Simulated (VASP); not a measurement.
# LiTm2P6Rh (Fm-3m) in VASP: single point with PBE

Aim: the single point of LiTm2P6Rh with PBE.

Program: VASP 6.6.1. These are calculated values, not measurements. Logs are shortened: lines on timing, memory, paths and dates and some standing lists are left out, and cuts for length are marked.

**1. The crystal as given**

It takes space group Fm-3m (No. 225, cubic). Conventional cell: a = 8.800 Å, b = 8.800 Å, c = 8.800 Å, α = 90.00°, β = 90.00°, γ = 90.00°. P (site symmetry 4mm) has 1 Rh at 2.05 Å and 1 Li at 2.35 Å as nearest neighbours. Li (site symmetry m-3m) is surrounded by 6 P at 2.35 Å. Tm (site symmetry -43m) has 12 P at 3.11 Å as nearest neighbours. Rh (site symmetry m-3m) is surrounded by 6 P at 2.05 Å.

The cell was built by a generator and needn't be a form met in nature.

**2. Single point, PBE, collinear spin, typed start**

Contents of INCAR:

```
PREC = Accurate
ENCUT = 520
EDIFF = 1E-6
ISMEAR = -1
SIGMA = 0.1
LREAL = False
LASPH = True
NELM = 150
ALGO = Normal
ISIF = 2
LWAVE = False
LCHARG = False
ISPIN = 2
MAGMOM = 0 0 0 0 0 0 0 2 2 1
LORBIT = 11
LMAXMIX = 6
GGA = PE
NBANDS = 62
```

Contents of KPOINTS:

```
regular mesh
0
Gamma
  5 5 5
```

Contents of POSCAR:

```
LiTm2P6Rh
1.0
    0.0000000000      4.4001112900      4.4001112900
    4.4001112900      0.0000000000      4.4001112900
    4.4001112900      4.4001112900      0.0000000000
P Li Tm Rh
6 1 2 1
Direct
    0.7670000000      0.2330000000      0.2330000000
    0.2330000000      0.7670000000      0.2330000000
    0.2330000000      0.7670000000      0.7670000000
    0.7670000000      0.2330000000      0.7670000000
    0.2330000000      0.2330000000      0.7670000000
    0.7670000000      0.7670000000      0.2330000000
    0.5000000000      0.5000000000      0.5000000000
    0.2500000000      0.2500000000      0.2500000000
    0.7500000000      0.7500000000      0.7500000000
    0.0000000000      0.0000000000      0.0000000000
```

Potentials or basis: VASP PAW PBE potentials, release 64 (P, Li_sv, Tm, Rh_pv).

Command:

```bash
$ cat potpaw_PBE.64/P/POTCAR potpaw_PBE.64/Li_sv/POTCAR potpaw_PBE.64/Tm/POTCAR potpaw_PBE.64/Rh_pv/POTCAR > POTCAR
$ mpirun -np 1 vasp_std > vasp.out
```

OUTCAR:

```text
PREC = Accurate
   ENCUT = 520
   EDIFF = 1E-6
   ISMEAR = -1
   LREAL = False
   LASPH = True
   NELM = 150
   ISIF = 2
   ISPIN = 2
   LORBIT = 11
   GGA = PE

 ion  position               nearest neighbor table
   1  0.767  0.233  0.233-  10 2.05   7 2.35   5 2.90   6 2.90   2 2.90   4 2.90   9 3.11   8 3.11
                             9 3.11   8 3.11
   2  0.233  0.767  0.233-  10 2.05   7 2.35   5 2.90   6 2.90   1 2.90   3 2.90   9 3.11   8 3.11
                             9 3.11   8 3.11
   3  0.233  0.767  0.767-  10 2.05   7 2.35   5 2.90   6 2.90   2 2.90   4 2.90   9 3.11   9 3.11
                             8 3.11   8 3.11
   4  0.767  0.233  0.767-  10 2.05   7 2.35   5 2.90   6 2.90   1 2.90   3 2.90   9 3.11   9 3.11
                             8 3.11   8 3.11
   5  0.233  0.233  0.767-  10 2.05   7 2.35   3 2.90   4 2.90   1 2.90   2 2.90   9 3.11   8 3.11
                             9 3.11   8 3.11
   6  0.767  0.767  0.233-  10 2.05   7 2.35   3 2.90   4 2.90   1 2.90   2 2.90   9 3.11   9 3.11
                             8 3.11   8 3.11
   7  0.500  0.500  0.500-   1 2.35   2 2.35   3 2.35   4 2.35   5 2.35   6 2.35
   8  0.250  0.250  0.250-   1 3.11   4 3.11   6 3.11   2 3.11   3 3.11   6 3.11   3 3.11   4 3.11
                             5 3.11   1 3.11   2 3.11   5 3.11
   9  0.750  0.750  0.750-   3 3.11   4 3.11   6 3.11   1 3.11   2 3.11   6 3.11   1 3.11   4 3.11
                             5 3.11   2 3.11   3 3.11   5 3.11
  10  0.000  0.000  0.000-   1 2.05   2 2.05   3 2.05   4 2.05   5 2.05   6 2.05

  LATTYP: Found a face centered cubic cell.
 ALAT       =     8.8002225800

  Lattice vectors:

 A1 = (   0.0000000000,   4.4001112900,   4.4001112900)
 A2 = (   4.4001112900,   0.0000000000,   4.4001112900)
 A3 = (   4.4001112900,   4.4001112900,   0.0000000000)

Analysis of symmetry for initial positions (statically):
=====================================================================
 Subroutine PRICEL returns:
 Original cell was already a primitive cell.

 Routine SETGRP: Setting up the symmetry group for a
 face centered cubic supercell.

 Subroutine GETGRP returns: Found 48 space group operations
 (whereof 48 operations were pure point group operations)
 out of a pool of 48 trial point group operations.

The static configuration has the point symmetry O_h .

Analysis of symmetry for dynamics (positions and initial velocities):
=====================================================================
 Subroutine PRICEL returns:
 Original cell was already a primitive cell.

 Routine SETGRP: Setting up the symmetry group for a
 face centered cubic supercell.

 Subroutine GETGRP returns: Found 48 space group operations
 (whereof 48 operations were pure point group operations)
 out of a pool of 48 trial point group operations.

The dynamic configuration has the point symmetry O_h .

Analysis of structural, dynamic, and magnetic symmetry:
=====================================================================
 Subroutine PRICEL returns:
 Original cell was already a primitive cell.

 Routine SETGRP: Setting up the symmetry group for a
 face centered cubic supercell.

 Subroutine GETGRP returns: Found 48 space group operations
 (whereof 48 operations were pure point group operations)
 out of a pool of 48 trial point group operations.

The overall configuration has the point symmetry O_h .

 Subroutine INISYM returns: Found 48 space group operations
 (whereof 48 operations are pure point group operations),
 and found     1 'primitive' translations

----------------------------------------------------------------------------------------

                                     Primitive cell

  volume of cell :     170.3809

  direct lattice vectors                    reciprocal lattice vectors
     0.000000000  4.400111290  4.400111290    -0.113633489  0.113633489  0.113633489
     4.400111290  0.000000000  4.400111290     0.113633489 -0.113633489  0.113633489
     4.400111290  4.400111290  0.000000000     0.113633489  0.113633489 -0.113633489

  length of vectors
     6.222697062  6.222697062  6.222697062     0.196818977  0.196818977  0.196818977

  position of ions in fractional coordinates (direct lattice)
     0.767000000  0.233000000  0.233000000
     0.233000000  0.767000000  0.233000000
     0.233000000  0.767000000  0.767000000
     0.767000000  0.233000000  0.767000000
     0.233000000  0.233000000  0.767000000
     0.767000000  0.767000000  0.233000000
     0.500000000  0.500000000  0.500000000
     0.250000000  0.250000000  0.250000000
     0.750000000  0.750000000  0.750000000
     0.000000000  0.000000000  0.000000000

  ion indices of the primitive-cell ions
   primitive index   ion index
                 1           1
[... 32 lines left out ...]
 ===========================================

 Found     10 irreducible k-points:

 Following reciprocal coordinates:
            Coordinates               Weight
  0.000000  0.000000  0.000000      1.000000
  0.200000  0.000000  0.000000      8.000000
  0.400000  0.000000  0.000000      8.000000
  0.200000  0.200000  0.000000      6.000000
  0.400000  0.200000  0.000000     24.000000
 -0.400000  0.200000  0.000000     24.000000
 -0.200000  0.200000  0.000000     12.000000
  0.400000  0.400000  0.000000      6.000000
 -0.400000  0.400000  0.000000     12.000000
 -0.400000  0.400000  0.200000     24.000000
   k-points           NKPTS =     10   k-points in BZ     NKDIM =     10   number of bands    NBANDS=     62
   number of dos      NEDOS =    301   number of ions     NIONS =     10
   total plane-waves  NPLWV = 110592
   dimension x,y,z NGX =    48 NGY =   48 NGZ =   48
   dimension x,y,z NGXF=    96 NGYF=   96 NGZF=   96
   ions per type =               6   1   2   1
   NGX,Y,Z   is equivalent  to a cutoff of  12.82, 12.82, 12.82 a.u.
   NGXF,Y,Z  is equivalent  to a cutoff of  25.65, 25.65, 25.65 a.u.
 SYSTEM =  unknown system
   PREC   = accura    normal or accurate (medium, high low for compatibility)
   ISTART =      0    job   : 0-new  1-cont  2-samecut
   ICHARG =      2    charge: 1-file 2-atom 10-const
   ISPIN  =      2    spin polarized calculation?
   LNONCOLLINEAR =      F non collinear calculations
   LSORBIT =      F    spin-orbit coupling
   LASPH  =      T    aspherical Exc in radial PAW
   ENCUT  =  520.0 eV  38.22 Ry    6.18 a.u.  11.57 11.57 11.57*2*pi/ulx,y,z
   NELM   =    150;   NELMIN=  2; NELMDL= -5     # of ELM steps
   EDIFF  = 0.1E-05   stopping-criterion for ELM
   LREAL  =      F    real-space projection
   EDIFFG = 0.1E-04   stopping-criterion for IOM
   NSW    =      0    number of steps for IOM
   IBRION =     -1    ionic relax: 0-MD 1-quasi-New 2-CG
   NFREE  =      0    steps in history (QN), initial steepest desc. (CG)
   ISIF   =      2    stress and relaxation
   ISYM   =      2    0-nonsym 1-usesym 2-fastsym
   POTIM  = 0.5000    time-step for ionic-motion
   TEBEG  =    0.0;   TEEND  =   0.0 temperature during run
   PSTRESS=    0.0 pullay stress
   NELECT =      94.0000    total number of electrons
   NUPDOWN=      -1.0000    fix difference up-down
   EMIN   =  10.00;   EMAX   =-10.00  energy-range for DOS
   EFERMI =   0.00;   METHOD = LEGACY
   ISMEAR =    -1;   SIGMA  =   0.10  broadening in eV -4-tet -1-fermi 0-gaus
   EFERMI_NEDOS =   21; number of points for ismear=-14 and -15
   IALGO  =     38    algorithm
   IMIX   =      4    mixing-type and parameters
     AMIX     =   0.40;   BMIX     =  1.00
     AMIX_MAG =   1.60;   BMIX_MAG =  1.00
  volume/ion in A,a.u.               =      17.04       114.98
  Fermi-wavevector in a.u.,A,eV,Ry     =   1.342694  2.537324 24.528961  1.802828
  Thomas-Fermi vector in A             =   2.470828
   LORBIT       =     11    0 simple, 1 ext, 2 COOP (PROOUT), +10 PAW based schemes
   GGA     = PE    functional components
   LHFCALC =     F    Hartree Fock is set to
   AEXX    =    0.0000 exact exchange contribution
   IVDW    =     0    specifies the selected vdW correction
   LEPSILON=     F    determine dielectric tensor
   LRPA    =     F    only Hartree local field effects (RPA)
 spin polarized calculation
  energy-cutoff  :      520.00
  volume of cell :      170.38
 maximum number of plane-waves:      4621
 NGX is ok and might be reduce to    48
   NGX = 23   NGY = 23   NGZ = 23

 number of electron      94.0000024 magnetization       2.6384286

 Free energy of the ion-electron system (eV)
  ---------------------------------------------------
  ext. energy  EPLUGINS =         0.00000000
  ---------------------------------------------------
  free energy    TOTEN  =       -46.89417174 eV

  energy without entropy =      -46.39734325  energy(sigma->0) =      -46.64575749

 E-fermi :   6.7146     XC(G=0): -11.0019

 val. band max:        6.7052878716   @ k =   0.4000   0.2000   0.0000
 cond. band min:       6.7224605511   @ k =  -0.2000   0.2000   0.0000
 fundamental gap:      0.0171726795
 Fermi energy:         6.7146167463

 spin component 1

 k-point     1 :       0.0000    0.0000    0.0000
  band No.  band energies     occupation
      1     -43.7704      1.00000
      2     -43.7688      1.00000
      3     -41.7536      1.00000
      4     -41.7536      1.00000
      5     -41.7536      1.00000
      6     -39.2553      1.00000
[... 609 lines left out ...]
     58      10.8843      0.00000
     59      11.0390      0.00000
 Fermi energy:         6.7146167463

 spin component 2

 k-point     1 :       0.0000    0.0000    0.0000
  band No.  band energies     occupation
      1     -43.1921      1.00000
      2     -43.1903      1.00000
      3     -41.7513      1.00000
      4     -41.7513      1.00000
      5     -41.7513      1.00000
      6     -39.2554      1.00000
[... 609 lines left out ...]
     58      10.9414      0.00000
     59      11.1165      0.00000
 [bands above 59 left out]

------------------------ aborting loop because EDIFF is reached ----------------------------------------

  FORCE on cell =-STRESS in cart. coord.  units (eV):
  Direction    XX          YY          ZZ          XY          YZ          ZX
  --------------------------------------------------------------------------------------
  -------------------------------------------------------------------------------------
  Total       26.6538635     26.6538635     26.6538635     -0.0000000     -0.0000000     -0.0000000
  in kB      250.6396486    250.6396486    250.6396486     -0.0000000     -0.0000000     -0.0000000
  external PRESSURE =     250.6396486 kB  Pullay stress =       0.0000000 kB

 VOLUME and BASIS-vectors are now :
 -----------------------------------------------------------------------------
  energy-cutoff  :      520.00
  volume of cell :      170.38
      direct lattice vectors                 reciprocal lattice vectors
     0.000000000  4.400111290  4.400111290    -0.113633489  0.113633489  0.113633489
     4.400111290  0.000000000  4.400111290     0.113633489 -0.113633489  0.113633489
     4.400111290  4.400111290  0.000000000     0.113633489  0.113633489 -0.113633489

 POSITION                                       TOTAL-FORCE (eV/Angst)
 -----------------------------------------------------------------------------------
      2.05045      4.40011      4.40011         6.436829     -0.000000      0.000000
      4.40011      2.05045      4.40011        -0.000000      6.436829      0.000000
      6.74977      4.40011      4.40011        -6.436829     -0.000000      0.000000
      4.40011      6.74977      4.40011        -0.000000     -6.436829      0.000000
      4.40011      4.40011      2.05045        -0.000000     -0.000000      6.436829
      4.40011      4.40011      6.74977        -0.000000     -0.000000     -6.436829
      4.40011      4.40011      4.40011        -0.000000     -0.000000      0.000000
      2.20006      2.20006      2.20006         0.000000      0.000000      0.000000
      6.60017      6.60017      6.60017         0.000000     -0.000000     -0.000000
      0.00000      0.00000      0.00000        -0.000000     -0.000000      0.000000
 -----------------------------------------------------------------------------------
    total drift:                               -0.000000     -0.000000     -0.000000

  FREE ENERGIE OF THE ION-ELECTRON SYSTEM (eV)
  ---------------------------------------------------
  free  energy   TOTEN  =       -46.8941717411 eV

  energy  without entropy=      -46.3973432465  energy(sigma->0) =      -46.64575749

 total charge

# of ion       s       p       d       f       tot
--------------------------------------------------
    1        1.114   1.397   0.000   0.000   2.511
    2        1.114   1.397   0.000   0.000   2.511
    3        1.114   1.397   0.000   0.000   2.511
    4        1.114   1.397   0.000   0.000   2.511
    5        1.114   1.397   0.000   0.000   2.511
    6        1.114   1.397   0.000   0.000   2.511
    7        2.034   0.085   0.000   0.000   2.119
    8        2.107   5.935   0.396  12.495  20.932
    9        2.107   5.935   0.396  12.495  20.932
   10        0.667   6.746   7.902   0.000  15.315
--------------------------------------------------
tot         13.597  27.080   8.694  24.989  74.361

 magnetization (x)

# of ion       s       p       d       f       tot
--------------------------------------------------
    1        0.001  -0.002   0.000   0.000  -0.001
    2        0.001  -0.002   0.000   0.000  -0.001
    3        0.001  -0.002   0.000   0.000  -0.001
    4        0.001  -0.002   0.000   0.000  -0.001
    5        0.001  -0.002   0.000   0.000  -0.001
    6        0.001  -0.002   0.000   0.000  -0.001
    7        0.000  -0.000   0.000   0.000  -0.000
    8        0.002  -0.018   0.009   1.322   1.314
    9        0.002  -0.018   0.009   1.322   1.314
   10       -0.000  -0.000   0.002   0.000   0.002
--------------------------------------------------
tot          0.009  -0.046   0.019   2.644   2.627
```

Wall time 21 min (1 thread of Intel Xeon Platinum 8488C (Sapphire Rapids), shared host); peak memory 0.51 GiB.

Results:

```
Free energy                                           : -46.8942 eV
Largest force                                         : 6.437 eV/Å
Band gap on the k mesh                                : none (metal or under the smearing width)
Net moment                                            : 2.64 μB per cell
Site moments                                          : P -0.00; Li -0.00; Tm +1.31; Rh +0.00 μB
Valence electrons inside the program's atomic spheres : P 2.51; Li 2.12; Tm 20.93; Rh 15.31
```

Forces in eV/Å, atoms in the order of the input:
```
P    6.437  0.000  0.000
P    0.000  6.437  0.000
P   -6.437  0.000  0.000
P    0.000 -6.437  0.000
P    0.000  0.000  6.437
P    0.000  0.000 -6.437
Li   0.000  0.000  0.000
Tm   0.000  0.000  0.000
Tm   0.000  0.000  0.000
Rh   0.000  0.000  0.000
```

Levels at points of the mesh, in eV from the Fermi level:
Spin up:
```csv
k point,band 45,band 46,band 47,band 48,band 49,band 50,band 51,band 52
"(0.00, 0.00, 0.00)",-0.30,-0.30,-0.30,0.79,1.42,1.42,1.42,1.68
```
Spin down:
```
           k point  band 43  band 44  band 45  band 46  band 47  band 48  band 49  band 50
(0.00, 0.00, 0.00)    -0.15    -0.15     0.37     0.37     0.37     0.83     1.42     1.42
```

Caveat: the cutoff is under 1.25 times the usual one of these potentials, so pressure, stress and relaxed cells hold a basis-set (Pulay) error; the magnetic or orbital state may not be the lowest; spin-orbit coupling is left out, which moves the levels of the heavy elements; without U or exact exchange the f levels are misplaced, which can close gaps and shift moments and volumes; forces of over 1 eV/Å show positions far from the minimum, so gaps and moduli don't describe the material at rest. The state reached can hang on the start; a lower one may exist.
